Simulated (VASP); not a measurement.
# OsPd15: core-level shifts

Which atoms of OsPd15 bind their core electrons more tightly, and does the hole change the order?

Main program and level: VASP 6.6.1; PBE; plane waves and PAW (Pd, Os), in the first sound run; inputs show where later runs differ.

## Step 1: Set-up

The structure is monoclinic, space group C2/m (No. 12). The conventional cell has a = 9.638 Å, b = 11.129 Å, c = 4.819 Å, α = 90.00°, β = 109.47°, γ = 90.00°. Pd has 11 Pd at 2.78 Å and 1 Os at 2.78 Å nearest. Pd has 12 Pd at 2.78 Å nearest. Nearest to Pd lie 11 Pd at 2.78 Å and 1 Os at 2.78 Å. Nearest to Pd lie 12 Pd at 2.78 Å. Pd has 12 Pd at 2.78 Å nearest. It derives from Pd. Random alloy: site Pd, solute Os, share 0.0625, order random, lattice volume linear between typed atomic volumes. Farther neighbours are not listed.

## Step 2: Relaxation

The atoms are relaxed first inside the given cell, which is kept (ISIF = 0), since core levels depend on the positions.

INCAR

```
SYSTEM = OsPd15
PREC = Normal
ENCUT = 330
EDIFF = 1E-05
NELM = 100
ISMEAR = 0
SIGMA = 0.1
LREAL = Auto
ALGO = Fast
GGA = PE
NBANDS = 97
LASPH = .TRUE.
LWAVE = .FALSE.
LCHARG = .FALSE.
KPAR = 8
IBRION = 2
NSW = 50
ISIF = 0
EDIFFG = -0.05
```

POSCAR

```
OsPd15
1.0
   -7.8692044054      0.0000000000      0.0000000000
    5.9019033041     -5.9019033041      3.9346022027
    7.8692044054      7.8692044054      0.0000000000
Pd Os
15 1
Direct
    0.0000000000      0.5000000000      0.1250000000
    0.0000000000      0.5000000000      0.3750000000
    0.0000000000      0.5000000000      0.6250000000
    0.0000000000      0.5000000000      0.8750000000
    0.0000000000      0.0000000000      0.0000000000
    0.0000000000      0.0000000000      0.2500000000
    0.0000000000      0.0000000000      0.5000000000
    0.0000000000      0.0000000000      0.7500000000
    0.5000000000      0.5000000000      0.1250000000
    0.5000000000      0.5000000000      0.3750000000
    0.5000000000      0.5000000000      0.6250000000
    0.5000000000      0.0000000000      0.0000000000
    0.5000000000      0.0000000000      0.2500000000
    0.5000000000      0.0000000000      0.5000000000
    0.5000000000      0.0000000000      0.7500000000
    0.5000000000      0.5000000000      0.8750000000
```

KPOINTS

```
Automatic mesh
0
Gamma
7 5 7
0 0 0
```

Potentials, in the order of the species: Pd and Os (PBE family, release 64).

Started as:

```bash
mpirun -np 8 vasp_std
```

What it wrote:

```text
[banner, memory and clock lines left out]
running    8 mpi-ranks, on    1 nodes
 distrk:  each k-point on    1 cores,    8 groups
 distr:  one band on    1 cores,    1 groups

 POSCAR found type information on POSCAR PdOs
 POSCAR found :  2 types and      16 ions
|                                                                             |
|           W    W    AA    RRRRR   N    N  II  N    N   GGGG   !!!           |
|           W    W   A  A   R    R  NN   N  II  NN   N  G    G  !!!           |
|           W    W  A    A  R    R  N N  N  II  N N  N  G       !!!           |
|           W WW W  AAAAAA  RRRRR   N  N N  II  N  N N  G  GGG   !            |
|           WW  WW  A    A  R   R   N   NN  II  N   NN  G    G                |
|           W    W  A    A  R    R  N    N  II  N    N   GGGG   !!!           |
|                                                                             |
|     For optimal performance we recommend to set                             |
|       NCORE = 2 up to number-of-cores-per-socket                            |
|     NCORE specifies how many cores store one orbital (NPAR=cpu/NCORE).      |
|     This setting can greatly improve the performance of VASP for DFT.       |
|     The default, NCORE=1 might be grossly inefficient on modern             |
|     multi-core architectures or massively parallel machines. Do your        |
|     Unfortunately you need to use the default for GW and RPA                |
|     calculations (for HF NCORE is supported but not extensively tested      |
|     yet).                                                                   |
|                                                                             |

 LDA part: xc-table for (Slater+PW92), standard interpolation
 POSCAR, INCAR and KPOINTS ok, starting setup
 FFT: planning ... GRIDC
 FFT: planning ... GRID_SOFT
 FFT: planning ... GRID
 WAVECAR not read
 entering main loop
       N       E                     dE             d eps       ncg     rms          rms(c)
DAV:   1     0.832108773583E+03    0.83211E+03   -0.60160E+04 14000   0.111E+03
DAV:   2    -0.585773225749E+02   -0.89069E+03   -0.84137E+03 14767   0.307E+02
DAV:   3    -0.942807193956E+02   -0.35703E+02   -0.33051E+02 15435   0.637E+01
DAV:   4    -0.949757770975E+02   -0.69506E+00   -0.69223E+00 14815   0.995E+00
DAV:   5    -0.949931502574E+02   -0.17373E-01   -0.17367E-01 15418   0.153E+00    0.310E+01
RMM:   6    -0.991046498314E+02   -0.41115E+01   -0.30820E+01 13969   0.165E+01    0.348E+01
RMM:   7    -0.901234695668E+02    0.89812E+01   -0.71328E+00 13968   0.106E+01    0.151E+01
RMM:   8    -0.908194634189E+02   -0.69599E+00   -0.56959E+00 13968   0.763E+00    0.144E+01
RMM:   9    -0.890153722270E+02    0.18041E+01   -0.20753E+00 13968   0.498E+00    0.597E+00
RMM:  10    -0.890066648324E+02    0.87074E-02   -0.64997E-01 13968   0.265E+00    0.549E+00
RMM:  11    -0.888654309119E+02    0.14123E+00   -0.13744E-01 13968   0.133E+00    0.275E+00
RMM:  12    -0.888421678810E+02    0.23263E-01   -0.87761E-02 13989   0.908E-01    0.194E+00
RMM:  13    -0.888226524209E+02    0.19515E-01   -0.27753E-02 13977   0.578E-01    0.113E+00
RMM:  14    -0.888185246489E+02    0.41278E-02   -0.34279E-03 14041   0.170E-01    0.859E-01
RMM:  15    -0.888174890788E+02    0.10356E-02   -0.53791E-04 14205   0.686E-02    0.770E-01
RMM:  16    -0.888150596574E+02    0.24294E-02   -0.15740E-03 14268   0.119E-01    0.314E-01
RMM:  17    -0.888148380086E+02    0.22165E-03   -0.45379E-04 13968   0.668E-02    0.220E-01
RMM:  18    -0.888145135084E+02    0.32450E-03   -0.16602E-04 13978   0.360E-02    0.761E-02
RMM:  19    -0.888145034662E+02    0.10042E-04   -0.41552E-05 10534   0.188E-02    0.663E-02
RMM:  20    -0.888144880882E+02    0.15378E-04   -0.13508E-05  8255   0.114E-02    0.465E-02
RMM:  21    -0.888144742435E+02    0.13845E-04   -0.93089E-06  8109   0.895E-03    0.145E-02
RMM:  22    -0.888144738718E+02    0.37174E-06   -0.22899E-06  7019   0.485E-03
   1 F= -.88814474E+02 E0= -.88738260E+02  d E =-.888145E+02
 curvature:   0.00 expect dE= 0.000E+00 dE for cont linesearch  0.000E+00
 trial: gam= 0.00000 g(F)=  0.124E+00 g(S)=  0.000E+00 ort = 0.000E+00 (trialstep = 0.100E+01)
 search vector abs. value=  0.124E+00
 bond charge predicted
       N       E                     dE             d eps       ncg     rms          rms(c)
DAV:   1    -0.888594604217E+02   -0.44986E-01   -0.34807E+01 14034   0.163E+01    0.775E-01
RMM:   2    -0.889016666156E+02   -0.42206E-01   -0.39614E-01 13968   0.261E+00    0.113E+00
RMM:   3    -0.889020798848E+02   -0.41327E-03   -0.75860E-02 13968   0.107E+00    0.680E-01
RMM:   4    -0.889019341948E+02    0.14569E-03   -0.22217E-02 15538   0.572E-01    0.519E-01
RMM:   5    -0.889015849214E+02    0.34927E-03   -0.44790E-03 14165   0.244E-01    0.484E-01
RMM:   6    -0.889000801584E+02    0.15048E-02   -0.38739E-03 13968   0.210E-01    0.351E-01
RMM:   7    -0.889002437404E+02   -0.16358E-03   -0.56054E-03 13968   0.232E-01    0.204E-01
RMM:   8    -0.889006132820E+02   -0.36954E-03   -0.18933E-03 13968   0.152E-01    0.159E-01
RMM:   9    -0.889002457523E+02    0.36753E-03   -0.39214E-04 13968   0.703E-02    0.142E-01
RMM:  10    -0.888997468995E+02    0.49885E-03   -0.84528E-04 14009   0.830E-02    0.490E-02
RMM:  11    -0.888997263422E+02    0.20557E-04   -0.17470E-04 13963   0.451E-02    0.331E-02
RMM:  12    -0.888997098710E+02    0.16471E-04   -0.10900E-04 13964   0.333E-02    0.106E-02
RMM:  13    -0.888997120311E+02   -0.21602E-05   -0.26753E-05  7868   0.195E-02
   2 F= -.88899712E+02 E0= -.88824624E+02  d E =-.852382E-01
[...]
3 F= -.88913331E+02 E0= -.88838811E+02  d E =-.988576E-01
[...]
4 F= -.88913448E+02 E0= -.88838983E+02  d E =-.989739E-01
[...]
5 F= -.88916303E+02 E0= -.88841846E+02  d E =-.285480E-02
[...]
6 F= -.88917949E+02 E0= -.88843543E+02  d E =-.450126E-02
 curvature:  -1.57 expect dE=-0.246E-02 dE for cont linesearch -0.709E-05
 trial: gam= 0.53679 g(F)=  0.157E-02 g(S)=  0.000E+00 ort =-0.121E-03 (trialstep = 0.150E+01)
 search vector abs. value=  0.238E-02
 bond charge predicted
       N       E                     dE             d eps       ncg     rms          rms(c)
DAV:   1    -0.889179880690E+02   -0.40633E-04   -0.14757E+00 13996   0.333E+00    0.970E-02
RMM:   2    -0.889194039628E+02   -0.14159E-02   -0.14086E-02 13968   0.486E-01    0.881E-02
RMM:   3    -0.889196445346E+02   -0.24057E-03   -0.28096E-03 13974   0.190E-01    0.757E-02
RMM:   4    -0.889196459235E+02   -0.13889E-05   -0.56318E-04 14119   0.879E-02    0.575E-02
RMM:   5    -0.889196408253E+02    0.50982E-05   -0.18457E-04 15688   0.467E-02    0.567E-02
RMM:   6    -0.889195862330E+02    0.54592E-04   -0.44567E-05 11643   0.235E-02    0.423E-02
RMM:   7    -0.889195564264E+02    0.29807E-04   -0.18886E-04 14703   0.399E-02    0.293E-02
RMM:   8    -0.889195952198E+02   -0.38793E-04   -0.14534E-04 14106   0.343E-02    0.410E-02
RMM:   9    -0.889195807726E+02    0.14447E-04   -0.86047E-06  7333   0.111E-02    0.335E-02
RMM:  10    -0.889195549347E+02    0.25838E-04   -0.63036E-05 12162   0.224E-02    0.701E-03
RMM:  11    -0.889195546266E+02    0.30810E-06   -0.96873E-06  7193   0.983E-03
   7 F= -.88919555E+02 E0= -.88845181E+02  d E =-.160558E-02
 trial-energy change:   -0.001606  1 .order   -0.001636   -0.002261   -0.001010
 step:   2.7144(harm=  2.7144)  dis= 0.01098  next Energy=   -88.919993 (dE=-0.204E-02)
 reached required accuracy - stopping structural energy minimisation
```

The job ended after 8.1 min (8 MPI ranks of Intel Xeon 6975P-C (Granite Rapids), shared host; peak memory 5.6 GiB; 65 min of CPU time).

The logs omit lines about the potential files and the build; timing stands in the text.

Parts of OUTCAR (step 2):

```text
ion  position               nearest neighbor table
   1  0.000  0.500  0.125-   8 2.78   7 2.78   8 2.78   7 2.78  10 2.78  16 2.78   2 2.78   4 2.78
                            14 2.78  12 2.78  15 2.78  13 2.78
   2  0.000  0.500  0.375-   5 2.78   8 2.78   5 2.78   8 2.78  11 2.78   9 2.78   1 2.78   3 2.78
                            15 2.78  12 2.78  13 2.78  14 2.78
   3  0.000  0.500  0.625-   6 2.78   5 2.78   6 2.78   5 2.78  16 2.78  10 2.78   2 2.78   4 2.78
                            12 2.78  13 2.78  14 2.78  15 2.78
   4  0.000  0.500  0.875-   7 2.78   6 2.78   7 2.78   6 2.78   9 2.78  11 2.78   1 2.78   3 2.78
                            13 2.78  14 2.78  15 2.78  12 2.78
   5  0.000  0.000  0.000-   3 2.78   2 2.78   3 2.78   2 2.78  13 2.78  15 2.78   6 2.78   8 2.78
                             9 2.78  11 2.78  16 2.78  10 2.78
   6  0.000  0.000  0.250-   4 2.78   3 2.78   4 2.78   3 2.78  14 2.78  12 2.78   5 2.78   7 2.78
                            10 2.78   9 2.78  16 2.78  11 2.78
   7  0.000  0.000  0.500-   1 2.78   4 2.78   1 2.78   4 2.78  15 2.78  13 2.78   6 2.78   8 2.78
                            16 2.78   9 2.78  10 2.78  11 2.78
   8  0.000  0.000  0.750-   2 2.78   1 2.78   2 2.78   1 2.78  12 2.78  14 2.78   5 2.78   7 2.78
                            16 2.78  10 2.78  11 2.78   9 2.78
   9  0.500  0.500  0.125-  15 2.78  14 2.78  15 2.78  14 2.78  16 2.78   4 2.78   2 2.78  10 2.78
                             5 2.78   8 2.78   7 2.78   6 2.78
  10  0.500  0.500  0.375-  12 2.78  15 2.78  12 2.78  15 2.78  11 2.78   1 2.78   3 2.78   9 2.78
                             5 2.78   6 2.78   8 2.78   7 2.78
  11  0.500  0.500  0.625-  13 2.78  12 2.78  13 2.78  12 2.78  16 2.78   2 2.78   4 2.78  10 2.78
                             6 2.78   7 2.78   8 2.78   5 2.78
  12  0.500  0.000  0.000-  11 2.78  10 2.78  11 2.78  10 2.78  15 2.78   8 2.78   6 2.78  13 2.78
                             3 2.78   4 2.78   1 2.78   2 2.78
  13  0.500  0.000  0.250-  16 2.78  11 2.78  16 2.78  11 2.78  14 2.78   5 2.78   7 2.78  12 2.78
                             1 2.78   4 2.78   2 2.78   3 2.78
  14  0.500  0.000  0.500-   9 2.78  16 2.78   9 2.78  16 2.78  15 2.78   6 2.78   8 2.78  13 2.78
                             1 2.78   2 2.78   3 2.78   4 2.78
  15  0.500  0.000  0.750-  10 2.78   9 2.78  10 2.78   9 2.78  14 2.78   7 2.78   5 2.78  12 2.78
                             2 2.78   3 2.78   1 2.78   4 2.78
  16  0.500  0.500  0.875-  14 2.78  13 2.78  14 2.78  13 2.78  11 2.78   3 2.78   1 2.78   9 2.78
                             7 2.78   8 2.78   6 2.78   5 2.78

  LATTYP: Found a base centered monoclinic cell.
 ALAT       =     9.6377677375
 B/A-ratio  =     1.1547005384
 C/A-ratio  =     0.5000000000
 COS(beta)  =    -0.3333333333

 Subroutine GETGRP returns: Found  4 space group operations
 (whereof  1 operations were pure point group operations)

The static configuration has the point symmetry C_1 .
 The point group associated with its full space group is C_2h.

 Found     72 irreducible k-points:

   k-points           NKPTS =     72   k-points in BZ     NKDIM =     72   number of bands    NBANDS=     97

   dimension x,y,z NGX =    36 NGY =   42 NGZ =   50
   dimension x,y,z NGXF=    72 NGYF=   84 NGZF=  100

   ENCUT  =  330.0 eV  24.25 Ry    4.92 a.u.  11.66 13.67 16.48*2*pi/ulx,y,z

   NELECT =     158.0000    total number of electrons

 k-points in reciprocal lattice and weights: Automatic mesh
   0.00000000  0.00000000  0.00000000       0.004
   0.14285714 -0.00000000  0.00000000       0.008
   0.28571429 -0.00000000  0.00000000       0.008
   0.42857143 -0.00000000  0.00000000       0.008
   0.00000000  0.20000000  0.00000000       0.008
   0.14285714  0.20000000  0.00000000       0.008
   0.28571429  0.20000000  0.00000000       0.008
   0.42857143  0.20000000  0.00000000       0.008
  -0.42857143  0.20000000  0.00000000       0.008
[...]
-0.28571429  0.40000000  0.42857143       0.016
  -0.14285714  0.40000000  0.42857143       0.016

 average (electrostatic) potential at core
       1 -71.0970       2 -70.8817       3 -71.0970       4 -70.8817       5 -71.0817
       6 -71.0817       7 -71.0817       8 -71.0817       9 -71.0770      10 -70.8704
      11 -71.0770      12 -70.8818      13 -71.2588      14 -71.2588      15 -70.8818
      16 -43.4899

 E-fermi :   9.2773

 k-point     1 :       0.0000    0.0000    0.0000
  band No.  band energies     occupation
    ...
     72       9.0015      1.99990
     73       9.1388      1.94996
     74       9.1835      1.81560
     75       9.2575      1.22084
     76       9.3198      0.54840
     77       9.3325      0.43536
     78       9.3633      0.22386
     79       9.4183      0.04623
     80       9.4320      0.02874
     81       9.4763      0.00490
    ...

 k-point     2 :       0.1429   -0.0000    0.0000
  band No.  band energies     occupation
    ...
     74       8.7593      2.00000
     75       8.9019      2.00000
     76       9.0211      1.99971
     77       9.0415      1.99915
     78       9.0771      1.99537
     79       9.3334      0.42810
     80       9.3586      0.25051
     81       9.4991      0.00171
     82       9.6211      0.00000
     83       9.6456      0.00000
    ...

 k-point     3 :       0.2857   -0.0000    0.0000
  band No.  band energies     occupation
    ...
     76       9.1177      1.97605
     77       9.1394      1.94881
     78       9.1866      1.80039
     79       9.2401      1.40098
     80       9.2602      1.19172
     81       9.3709      0.18585
     82       9.3828      0.13593
     83       9.5323      0.00031
     84       9.5986      0.00001
     85       9.7617      0.00000
    ...

  energy-cutoff  :      330.00
  volume of cell :      243.65
      direct lattice vectors                 reciprocal lattice vectors
    -7.869204405  0.000000000  0.000000000    -0.127077650  0.127077650  0.381232949
     5.901903304 -5.901903304  3.934602203     0.000000000  0.000000000  0.254155299
     7.869204405  7.869204405  0.000000000     0.000000000  0.127077650  0.190616474

 POSITION                                       TOTAL-FORCE (eV/Angst)
 -----------------------------------------------------------------------------------
     -3.89501     -2.00690      1.94927         0.003689     -0.003689     -0.039549
      5.90190     -0.00000      1.96730         0.000000     -0.000000      0.000000
      7.82961      2.00690      1.98533        -0.003689      0.003689      0.039549
      9.83651      3.93460      1.96730         0.000000      0.000000      0.000000
     -1.97609     -5.86750      3.91991         0.021363     -0.005492      0.021095
     -0.03440     -3.92581      3.91991         0.005492     -0.021363      0.021095
      3.96901      3.92581      0.01469        -0.005492      0.021363     -0.021095
      5.91069      5.86750      0.01469        -0.021363      0.005492     -0.021095
     -0.03232     -1.99962      1.96730         0.013330      0.013330      0.000000
      1.96730     -0.00000      1.96730        -0.000000      0.000000      0.000000
      3.96692      1.99962      1.96730        -0.013330     -0.013330      0.000000
     -3.93017      0.00444      0.00000        -0.020956     -0.020956     -0.000000
     -1.94401      1.99059      0.00000         0.021928      0.021928      0.000000
      5.87861     -1.99059      3.93460        -0.021928     -0.021928     -0.000000
      1.96286      5.89747      0.00000         0.020956      0.020956      0.000000
      5.90190      3.93460      1.96730         0.000000      0.000000      0.000000
 -----------------------------------------------------------------------------------
    total drift:                               -0.000000     -0.000000     -0.000000

  FREE ENERGIE OF THE ION-ELECTRON SYSTEM (eV)
  ---------------------------------------------------
  free  energy   TOTEN  =       -88.9195546266 eV

  energy  without entropy=      -88.7708067111  energy(sigma->0) =      -88.84518067

 reached required accuracy - stopping structural energy minimisation

[... 3 further parts left out ...]
```

The run keeps the 4 symmetry operations of its start, so it cannot find a distortion of lower symmetry.

Step by step:

```
step  energy less that of the first step (eV)  largest force (eV/Å)
   1                                   0.0000                0.5609
   2                                  -0.0852                0.2463
   3                                  -0.0989                0.0901
   4                                  -0.0990                0.0957
   5                                  -0.1018                0.0677
   6                                  -0.1035                0.0635
   7                                  -0.1051                0.0399
```

The atoms that moved most (Å):

```csv
atom,dx,dy,dz,length
Pd1,0.040,-0.040,-0.018,0.059
Pd3,-0.040,0.040,0.018,0.059
Pd11,0.032,0.032,0.000,0.046
Pd9,-0.032,-0.032,0.000,0.046
Pd5,-0.009,0.034,-0.015,0.038
Pd8,0.009,-0.034,0.015,0.038
Pd6,-0.034,0.009,-0.015,0.038
Pd7,0.034,-0.009,0.015,0.038
```

Final coordinates:

```xyz
16
Lattice="-7.8692 0.0000 0.0000 5.9019 -5.9019 3.9346 7.8692 7.8692 0.0000" Properties=species:S:1:pos:R:3 pbc="T T T"
Pd    3.9742   -2.0069    1.9493
Pd    5.9019    0.0000    1.9673
Pd    7.8296    2.0069    1.9853
Pd    9.8365    3.9346    1.9673
Pd   -0.0088    0.0344   -0.0147
Pd    1.9329    1.9761   -0.0147
Pd    3.9690    3.9258    0.0147
Pd    5.9107    5.8675    0.0147
Pd   -0.0323   -1.9996    1.9673
Pd    1.9673    0.0000    1.9673
Pd    3.9669    1.9996    1.9673
Pd   -3.9302    0.0044    0.0000
Pd   -1.9440    1.9906    0.0000
Pd   -0.0233    3.9113    0.0000
Pd    1.9629    5.8975    0.0000
Os    5.9019    3.9346    1.9673
```

Numbers from this step:

| Property | Result |
| --- | --- |
| free energy (TOTEN) | -88.9196 eV |
| energy at zero smearing | -88.8452 eV |
| Fermi energy | 9.277 eV |

At PBE, with these data sets, the largest force is down to 0.040 eV/Å.

[end of part 1 of 3]

[Lines on the potential files, build, host, timing and source positions are cut from VASP's logs without a mark.]

[Logs are printed without paths, hosts, clocks, repeated set-up lines and the standing remarks that a program may print on its own settings, such as how far it seeks lower states.]

[Hosts, paths, dates, database ids (printed as entryN), source tags and the programs' standing remarks are cut or masked in the printed files.]
